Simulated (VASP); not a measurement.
Output of a VASP run:

### OSZICAR
```
       N       E                     dE             d eps       ncg     rms          rms(c)
DAV:   1    -0.414785938203E+02   -0.41479E+02   -0.18288E-04  2836   0.334E-01    0.265E-02
DAV:   2    -0.414788385999E+02   -0.24478E-03   -0.28352E-03  2397   0.122E+00    0.745E-02
DAV:   3    -0.414785820548E+02    0.25655E-03   -0.26462E-03  2334   0.116E+00    0.229E-02
DAV:   4    -0.414785632532E+02    0.18802E-04   -0.16646E-04  2050   0.332E-01    0.383E-03
DAV:   5    -0.414785639222E+02   -0.66900E-06   -0.16369E-05  2237   0.512E-02    0.224E-03
DAV:   6    -0.414785641196E+02   -0.19738E-06   -0.23574E-06  1228   0.208E-02
   1 F= -.41478564E+02 E0= -.41479569E+02  d E =0.301452E-02
```

File OUTCAR:
```
------------------------ aborting loop because EDIFF is reached ----------------------------------------
  FORCE on cell =-STRESS in cart. coord.  units (eV):
  Direction    XX          YY          ZZ          XY          YZ          ZX
  --------------------------------------------------------------------------------------
  Total       -3.4744140     -3.4744140     -1.0031389      0.0000000     -0.0000000      0.0000000
  in kB      -14.7220027    -14.7220027     -4.2505623      0.0000000     -0.0000000      0.0000000
  external PRESSURE =     -11.2315226 kB  Pullay stress =       0.0000000 kB
  volume of cell :      378.12
      direct lattice vectors                 reciprocal lattice vectors
     3.780150326  0.000000000  0.000000000     0.264539744  0.000000000  0.000000000
     0.000000000  3.780150326  0.000000000     0.000000000  0.264539744  0.000000000
     0.000000000  0.000000000 26.461052281     0.000000000  0.000000000  0.037791392
 POSITION                                       TOTAL-FORCE (eV/Angst)
 -----------------------------------------------------------------------------------
      1.89008      1.89008      8.59143         0.000000     -0.000000      0.021335
      0.00000      1.89008     10.37240         0.000000      0.000000      0.013107
      1.89008      0.00000     10.37240         0.000000     -0.000000      0.013107
      1.89008      1.89008     12.26868         0.000000      0.000000     -0.011892
      0.00000      1.89008     14.18513        -0.000000      0.000000     -0.025217
      1.89008      0.00000     14.18513         0.000000     -0.000000     -0.025217
      1.89008      1.89008     16.09579         0.000000     -0.000000      0.005344
      0.00000      1.89008     17.92451         0.000000     -0.000000     -0.013895
      1.89008      0.00000     17.92451         0.000000     -0.000000     -0.013895
      0.00000      0.00000      8.47118         0.000000     -0.000000      0.022761
      0.00000      0.00000     12.29379         0.000000     -0.000000     -0.006885
      0.00000      0.00000     16.08137         0.000000     -0.000000      0.021347
 -----------------------------------------------------------------------------------
    total drift:                                0.000000      0.000000      0.007320
  FREE ENERGIE OF THE ION-ELECTRON SYSTEM (eV)
  ---------------------------------------------------
  free  energy   TOTEN  =       -41.4785641196 eV

  energy  without entropy=      -41.4815786401  energy(sigma->0) =      -41.47956896

 total charge

# of ion       s       p       d       tot
------------------------------------------
    1        0.418   0.254   9.217   9.889
    2        0.396   0.324   9.207   9.926
    3        0.396   0.324   9.207   9.926
    4        0.400   0.331   9.189   9.920
    5        0.400   0.331   9.194   9.924
    6        0.400   0.331   9.194   9.924
    7        0.398   0.336   9.197   9.930
    8        0.411   0.226   9.230   9.867
    9        0.411   0.226   9.230   9.867
   10        0.652   0.278   8.730   9.659
   11        0.643   0.443   8.667   9.753
   12        0.640   0.454   8.673   9.768
--------------------------------------------------
tot          5.564   3.858 108.933 118.354
```
(Selected blocks of OUTCAR.)

### POSCAR
```
Cu3Au(100) slab
1
    3.7801503259     0.0000000000     0.0000000000
    0.0000000000     3.7801503259     0.0000000000
    0.0000000000     0.0000000000    26.4610522814
Cu Au
9 3
Direct
  0.5000000000   0.5000000000   0.3246822098
  0.0000000000   0.5000000000   0.3919875282
  0.5000000000   0.0000000000   0.3919875282
  0.5000000000   0.5000000000   0.4636503523
  0.0000000000   0.5000000000   0.5360757784
  0.5000000000   0.0000000000   0.5360757784
  0.5000000000   0.5000000000   0.6082823743
  0.0000000000   0.5000000000   0.6773920979
  0.5000000000   0.0000000000   0.6773920979
  0.0000000000   1.0000000000   0.3201374979
  0.0000000000   0.0000000000   0.4645992974
  0.0000000000   0.0000000000   0.6077374592
```

Question: Reconstruct the remaining input files.

Answer: Several could match; the one computed here: the input of the run itself, PBE GGA, plane waves, VASP's PBE PAW potentials (set 64).

### KPOINTS
```
Automatic mesh
0
Gamma
7 7 1
0 0 0
```

INCAR:
```
SYSTEM = Cu3Au(100) slab
PREC = Normal; ENCUT = 400; LREAL = .FALSE.
LASPH = .TRUE.
EDIFF = 1E-6; NELM = 100; NELMIN = 4
ALGO = Normal; LMAXMIX = 6
ISMEAR = 1; SIGMA = 0.1
GGA = PE
LWAVE = .FALSE.; LCHARG = .FALSE.; LORBIT = 11
LVHAR = .TRUE.
DIPOL = 0.5 0.5 0.5
LDIPOL = .TRUE.; IDIPOL = 3
```

POTCAR, in this order: Cu Au (PBE.64 set). Program: vasp_std. Read from the step before: WAVECAR.

The cell is a thin slab with vacuum, built from Cu3Au (L1_2): (100) face.
